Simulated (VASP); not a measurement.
**K3IO (space group Pm-3m): computed properties**

The numbers are results of r2SCAN meta-GGA, VASP's PBE PAW potentials (set 64) (plane waves; VASP), not measurements.

```
Item                                                                              Value
---------------------------------------------  ----------------------------------------
space group                                                                 Pm-3m (221)
cell                                           a = b = c = 5.3008 Å, α = β = γ = 90.00°
volume per atom                                                          29.79 Å^3/atom
band gap (over mesh and band path)                                              1.58 eV
smallest direct gap (over mesh and band path)                                   1.58 eV
band-edge character                                                      direct, Γ to Γ
density                                                                      2.90 g/cm³
```

```cif
data_IK3O
_chemical_formula_sum 'K3 I1 O1'
_space_group_name_H-M_alt 'P 1'
_space_group_IT_number 1
_cell_length_a 5.30076
_cell_length_b 5.30076
_cell_length_c 5.30076
_cell_angle_alpha 90.000
_cell_angle_beta 90.000
_cell_angle_gamma 90.000
loop_
_space_group_symop_operation_xyz
  'x, y, z'
loop_
_atom_site_label
_atom_site_type_symbol
_atom_site_fract_x
_atom_site_fract_y
_atom_site_fract_z
_atom_site_occupancy
K1 K 0.50000 0.00000 0.00000 1
K2 K 0.00000 0.50000 0.00000 1
K3 K 0.00000 0.00000 0.50000 1
I1 I 0.50000 0.50000 0.50000 1
O1 O 0.00000 0.00000 0.00000 1
```

Unless said otherwise, spin-orbit coupling is left out, though it shifts the bands of the heavy elements here.

The structure comes from a computed database's K3IO entry (Pm-3m); how it stands against other phases isn't given here. It was relaxed first. Symmetry was kept, so distortions that lower it aren't found.
